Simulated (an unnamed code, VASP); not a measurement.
# Cross-check of Te2Mo (monolayer MoTe2) between VASP and the unnamed code, part 2 of 2

Aim: how closely do two programs agree when they are given the same cell, functional and k mesh? Of the first pair: The structure shown is the start of the unnamed-code relaxation below; VASP solves that cell, so the two are compared at the walk's first step.

VASP 6.6.1 and the unnamed code.

So far. Step 4 (Side by side): The forces differ by 7.4 meV/Å r.m.s., which is 5.5 % of the r.m.s. force of 0.133 eV/Å (both taken over all components). Where the cell holds vacuum, a pressure given here is an average over it and none of the material. Step 5 (unnamed code: relaxation, PBE): This is the run of step 2 again, met here at its other cell.

### Step 7. Comparison

What differs besides the data sets and the points named for the pairs above, as far as they apply: the data sets hold 46 valence electrons in the unnamed code (on its default PAW (the set named soft_2) files) and 26 in VASP; the cutoff is 420 eV in the unnamed code and 500 eV in VASP; the unnamed code's pressure holds a Pulay correction, VASP's none. Total energies have different zeros and are not compared.

Compared:

| quantity | unnamed code | VASP | difference |
| --- | --- | --- | --- |
| pressure (GPa) | 0.00 | 0.00 | -0.01 |
| gap on the k mesh (eV) | 1.077 | 1.077 | +0.001 |

The largest component of a force difference here is 13 meV/Å. A gap on the mesh is an upper bound, since the band edges may lie between its points. Where the cell holds vacuum, a pressure given here is an average over it and none of the material.

### Step 8. The unnamed code: relaxation, LDA

The two programs are compared at the cell with which this relaxation starts, whose forces are those of its first step.

The structure compared here is the start of the unnamed-code relaxation; VASP solves that cell, so the two are compared at the walk's first step.

Input file input.yaml:

```yaml
crystal:
  lattice:
    - [3.519, 0.0, 0.0]
    - [-1.7595, 3.0475433959, 0.0]
    - [0.0, 0.0, 20.0]
  atoms:
    - { symbol: Mo, position: [0.3333333333, 0.6666666667, 0.5] }
    - { symbol: Te, position: [0.6666666667, 0.3333333333, 0.5901] }
    - { symbol: Te, position: [0.6666666667, 0.3333333333, 0.4099] }
hamiltonian:
  xc: lda
kpoints:
  mp_grid: { grid: [12, 12, 1] }
scf:
  occupations: { method: fermi_dirac, width: 0.02 }
  convergence: { dr2_threshold: 1.0e-09 }
relax:
  cell: { fix: [c, alpha, beta] }
  f_tol: 0.003
  max_steps: 40
```

Run with:

```console
dft run input.yaml --threads 2 --pin off --max-ram 4096MiB --backend cpu --events-out ev --progress --plain --runs-dir out
```

Numbers of over 12 decimals in the logs are rounded to 6 here.

The log of the run:

```text
[...]
Crystal: 3 atoms, lattice volume = 214.486 Å³
Basis set: ecut = 420 eV, 4165 PW (Γ)
Bands: 28, of which v1, the nominal top of the filled ones, is band 23 counted from 1 (22 counted from 0)
Symmetry: 12 space group operations
[...]
k-points: 19 of 144 (time reversal used)
[...]
0.000000       0.000000       0.001747
  P = ⅓ Tr σ = 0.0002 GPa (0.002 kbar)
--- Relaxed structure (6 steps of the walk, 5 accepted, 1 SCFs on fresh bases) ---
[...]
cell:  # Å, volume = 208.1825 Å³
    - [3.466904, 0.0, 0.0]
    - [-1.733452, 3.002427, 0.0]
    - [0.0, 0.0, 20.0]
  atoms:
    - { symbol: Mo, position: [0.333333, 0.666667, 0.5] }
    - { symbol: Te, position: [0.666667, 0.333333, 0.589734] }
    - { symbol: Te, position: [0.666667, 0.333333, 0.410266] }
[key lines of the parts left out:]
SCF converged after 5 iterations
Free energy (F): -18497.970187 eV
Fermi energy:    1.650699 eV
```

The job ended after 33 s (2 threads of Arm Neoverse V1, shared host; peak memory 0.43 GiB).

### Step 9. VASP: single point, LDA, start cell

The same cell, functional (in two slightly different forms), mesh and smearing now go to VASP, with its own data sets.

Input file INCAR:

```
SYSTEM = Te2Mo
PREC = Accurate
ENCUT = 400
EDIFF = 1E-06
NELM = 120
ISMEAR = -1
SIGMA = 0.02
LREAL = .FALSE.
ALGO = Normal
GGA = CA
NBANDS = 19
LASPH = .TRUE.
LORBIT = 11
LWAVE = .FALSE.
LCHARG = .FALSE.
ISIF = 2
GGA_COMPAT = .FALSE.
EFERMI = MIDGAP
KPAR = 2
```

Input file POSCAR:

```
Te2Mo
1.0
    3.5190000000      0.0000000000      0.0000000000
   -1.7595000000      3.0475430000      0.0000000000
    0.0000000000      0.0000000000     20.0000000000
Mo Te
1 2
Direct
    0.3333334427      0.6666668854      0.5000000000
    0.6666667214      0.3333334427      0.5901000000
    0.6666667214      0.3333334427      0.4099000000
```

Input file KPOINTS:

```
Automatic mesh
0
Gamma
12 12 1
0 0 0
```

Potentials, in the order of the species: Mo_sv and Te (LDA family, release 64).

Run with:

```console
mpirun -np 2 vasp_std
```

The log of the run:

```text
[banner, memory and clock lines left out]
running    2 mpi-ranks, on    1 nodes
[...]
LDA part: xc-table for (Slater(with rela. corr.)+CA(PZ))
 , standard interpolation
 POSCAR, INCAR and KPOINTS ok, starting setup
[...]
entering main loop
       N       E                     dE             d eps       ncg     rms          rms(c)
DAV:   1     0.109900658430E+03    0.10990E+03   -0.11597E+04  1018   0.860E+02
DAV:   2    -0.140138973694E+02   -0.12391E+03   -0.12143E+03   998   0.197E+02
DAV:   3    -0.210108919992E+02   -0.69970E+01   -0.69331E+01   942   0.409E+01
DAV:   4    -0.211846257784E+02   -0.17373E+00   -0.17365E+00  1032   0.644E+00
[...]
DAV:  21    -0.204474997575E+02   -0.40824E-05   -0.13336E-07   624   0.117E-03    0.798E-04
DAV:  22    -0.204475007811E+02   -0.10236E-05   -0.27262E-08   504   0.696E-04    0.274E-04
DAV:  23    -0.204475014191E+02   -0.63802E-06   -0.31388E-08   526   0.450E-04
   1 F= -.20447501E+02 E0= -.20447501E+02  d E =-.149782E-13
```

From OUTCAR (step 9):

```text
  Total       -1.5771544     -1.5771540     -1.2650378      0.0000000      0.0000000     -0.0000000
  in kB      -11.7810957    -11.7810927     -9.4496335      0.0000000      0.0000000     -0.0000000
  external PRESSURE =     -11.0039406 kB  Pullay stress =       0.0000000 kB

 POSITION                                       TOTAL-FORCE (eV/Angst)
 -----------------------------------------------------------------------------------
      0.00000      2.03170     10.00000         0.000000      0.000000      0.000000
      1.75950      1.01585     11.80200        -0.000000     -0.000000     -0.326096
      1.75950      1.01585      8.19800        -0.000000     -0.000000      0.326096
 -----------------------------------------------------------------------------------
    total drift:                                0.000000     -0.001486     -0.000000

  FREE ENERGIE OF THE ION-ELECTRON SYSTEM (eV)
  ---------------------------------------------------
  free  energy   TOTEN  =       -20.4475014191 eV

  energy  without entropy=      -20.4475014191  energy(sigma->0) =      -20.44750142

[... 2 parts as in an earlier step ...]

[... 1 further part left out ...]
[key lines of the parts left out:]
E-fermi :  -0.0547
```

### Step 10. Differences

What differs besides the data sets and the points named for the pairs above, as far as they apply: the two LDA forms differ slightly; the data sets hold 46 valence electrons in the unnamed code (on its default PAW (the set named soft_2) files) and 26 in VASP; VASP's log shows a relativistic correction to its local exchange, the unnamed code's none. Total energies have different zeros and are not compared.

Forces (eV/Å; atoms numbered as in POSCAR):

| atom | unnamed code x, y, z | VASP x, y, z |
| --- | --- | --- |
| Mo1 | 0.000, 0.000, 0.000 | 0.000, 0.000, 0.000 |
| Te2 | 0.000, 0.000, -0.382 | 0.000, 0.000, -0.326 |
| Te3 | 0.000, 0.000, 0.382 | 0.000, 0.000, 0.326 |

The forces differ by 26 meV/Å r.m.s., which is 17.0 % of the r.m.s. force of 0.154 eV/Å (both taken over all components). Where the cell holds vacuum, a pressure given here is an average over it and none of the material.

### Step 11. Summary of results

```json
{"r.m.s. force difference (single point, PBE, start cell, pair 1)": "7.4 meV/Å", "difference in gap on the k mesh (single point, PBE, cell relaxed in part, pair 2)": "9.7e-4 eV", "r.m.s. force difference (single point, PBE, cell relaxed in part, pair 2)": "6.0 meV/Å", "r.m.s. force difference (single point, LDA, start cell)": "26 meV/Å"}
```

What this shows: The r.m.s. force difference is 26 meV/Å (single point, LDA, start cell), beyond the 12 meV/Å picked in this series as the mark of a large difference. The data sets hold unlike numbers of valence electrons (46 in the unnamed code and 26 in VASP), so part of the differences may come from the potentials. What causes the difference of the single point, LDA, start cell pair stays open here. 3 further pairs of this series are not shown here. How closely two codes agree says nothing of how well the functional describes the real material.

[Lines on the potential files, build, host, timing and source positions are cut from VASP's logs without a mark.]

[Logs are printed without paths, hosts, clocks, repeated set-up lines and the standing remarks that a program may print on its own settings, such as how far it seeks lower states.]

[Hosts, paths, dates, database ids (printed as entryN), source tags and the programs' standing remarks are cut or masked in the printed files.]

[VASP runs that did not converge can be left out without a line of their own.]
